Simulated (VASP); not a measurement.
Output of a VASP run:

### OSZICAR
```
       N       E                     dE             d eps       ncg     rms          rms(c)
DAV:   1     0.225399290103E+03    0.22540E+03   -0.17433E+04  3632   0.117E+03
DAV:   2    -0.731367000712E+02   -0.29854E+03   -0.28803E+03  3228   0.357E+02
DAV:   3    -0.886557671574E+02   -0.15519E+02   -0.15075E+02  3702   0.900E+01
DAV:   4    -0.889727347592E+02   -0.31697E+00   -0.31618E+00  3460   0.127E+01
DAV:   5    -0.889795997075E+02   -0.68649E-02   -0.68641E-02  3594   0.216E+00    0.146E+01
DAV:   6    -0.855190709636E+02    0.34605E+01   -0.30885E+01  3378   0.617E+01    0.182E+01
DAV:   7    -0.822265225595E+02    0.32925E+01   -0.59244E+00  3242   0.294E+01    0.614E+00
DAV:   8    -0.818668672288E+02    0.35966E+00   -0.83433E-01  3296   0.644E+00    0.380E+00
DAV:   9    -0.817427550086E+02    0.12411E+00   -0.35083E-01  3328   0.457E+00    0.173E+00
DAV:  10    -0.819452354907E+02   -0.20248E+00   -0.11215E-01  3216   0.278E+00    0.753E-01
DAV:  11    -0.819867697111E+02   -0.41534E-01   -0.24464E-02  3400   0.104E+00    0.268E-01
DAV:  12    -0.819945863964E+02   -0.78167E-02   -0.57996E-03  3278   0.495E-01    0.120E-01
DAV:  13    -0.819953741763E+02   -0.78778E-03   -0.71800E-04  3402   0.155E-01    0.694E-02
DAV:  14    -0.819954508163E+02   -0.76640E-04   -0.12987E-04  3268   0.850E-02    0.417E-02
DAV:  15    -0.819954330601E+02    0.17756E-04   -0.10907E-04  3194   0.685E-02    0.276E-02
DAV:  16    -0.819954708389E+02   -0.37779E-04   -0.70679E-06  3328   0.237E-02    0.185E-02
DAV:  17    -0.819954901687E+02   -0.19330E-04   -0.11201E-05  3208   0.234E-02    0.433E-03
DAV:  18    -0.819955067630E+02   -0.16594E-04   -0.21209E-06  2530   0.103E-02    0.167E-03
DAV:  19    -0.819955050501E+02    0.17128E-05   -0.15008E-07  1636   0.288E-03    0.665E-04
DAV:  20    -0.819955053357E+02   -0.28556E-06   -0.22285E-08  1614   0.107E-03
   1 F= -.81995505E+02 E0= -.81995374E+02  d E =-.819955E+02  mag=     7.2787
```

OUTCAR:
```
------------------------ aborting loop because EDIFF is reached ----------------------------------------
  FORCE on cell =-STRESS in cart. coord.  units (eV):
  Direction    XX          YY          ZZ          XY          YZ          ZX
  --------------------------------------------------------------------------------------
  Total       -0.0427232     -0.0427232     -0.0635025      0.0000000     -0.0000000     -0.0000000
  in kB       -0.8018945     -0.8018945     -1.1919102      0.0000000     -0.0000000     -0.0000000
  external PRESSURE =      -0.9318997 kB  Pullay stress =       0.0000000 kB
  volume of cell :       85.36
      direct lattice vectors                 reciprocal lattice vectors
     4.139670072  0.000000000  0.000000000     0.241565145  0.139467699  0.000000000
    -2.069835036  3.585059507  0.000000000     0.000000000  0.278935398  0.000000000
     0.000000000  0.000000000  5.751689393     0.000000000  0.000000000  0.173861962
 POSITION                                       TOTAL-FORCE (eV/Angst)
 -----------------------------------------------------------------------------------
      0.00000      0.00000      0.00000        -0.000000      0.000000      0.000000
      0.00000      0.00000      2.87584         0.000000      0.000000      0.000000
     -0.00000      2.39004      1.43792        -0.000000     -0.000000      0.000000
      2.06984      1.19502      4.31377         0.000000      0.000000      0.000000
 -----------------------------------------------------------------------------------
    total drift:                               -0.000000      0.000000      0.000000
  FREE ENERGIE OF THE ION-ELECTRON SYSTEM (eV)
  ---------------------------------------------------
  free  energy   TOTEN  =       -81.9955053357 eV

  energy  without entropy=      -81.9951118690  energy(sigma->0) =      -81.99537418

 total charge

# of ion       s       p       d       tot
------------------------------------------
    1        0.296   6.225   4.980  11.501
    2        0.296   6.225   4.980  11.501
    3        1.127   1.315   0.040   2.482
    4        1.127   1.315   0.040   2.482
--------------------------------------------------
tot          2.845  15.081  10.041  27.967

 magnetization (x)

# of ion       s       p       d       tot
------------------------------------------
    1        0.043   0.032   3.709   3.784
    2        0.043   0.032   3.709   3.784
    3        0.012  -0.203   0.004  -0.186
    4        0.012  -0.203   0.004  -0.186
--------------------------------------------------
tot          0.110  -0.342   7.427   7.196

 reached required accuracy - stopping structural energy minimisation
```
(Selected blocks of OUTCAR.)

POSCAR:
```
MnSb
1
    4.1396700722     0.0000000000    -0.0000000000
   -2.0698350361     3.5850595071    -0.0000000000
    0.0000000000    -0.0000000000     5.7516893928
Mn Sb
2 2
Direct
  0.0000000000   0.0000000000   0.0000000000
  0.0000000000   0.0000000000   0.5000000000
  0.3333330000   0.6666670000   0.2500000000
  0.6666670000   0.3333330000   0.7500000000
```

Problem. Reconstruct the remaining input files.

Solution. This is not unique; one that fits is the input of the run itself, r2SCAN meta-GGA, plane waves, VASP's PBE PAW potentials (set 64).

**INCAR**
```
SYSTEM = MnSb
PREC = Accurate
ENCUT = 400
EDIFF = 1E-6
NELM = 100
ALGO = Normal
LREAL = .FALSE.
LASPH = .TRUE.
ISMEAR = 1
SIGMA = 0.1
METAGGA = R2SCAN
LMIXTAU = .TRUE.
LMAXMIX = 4
ISPIN = 2
MAGMOM = 3.8 3.8 -0.2 -0.2
LORBIT = 10
LWAVE = .FALSE.
LCHARG = .FALSE.
IBRION = 2
ISIF = 3
NSW = 60
EDIFFG = -0.02
```

**KPOINTS**
```
K-points
0
gamma
 8 8 5
0 0 0
```

POTCAR, in this order: Mn_pv Sb (PBE.64 set). Program: vasp_std.

The structure was generated: MnSb was put into the NiAs type type (P6_3/mmc), which need not be its known phase. It was relaxed first, which changed the volume by -18 %. The start is the result of an earlier pass.
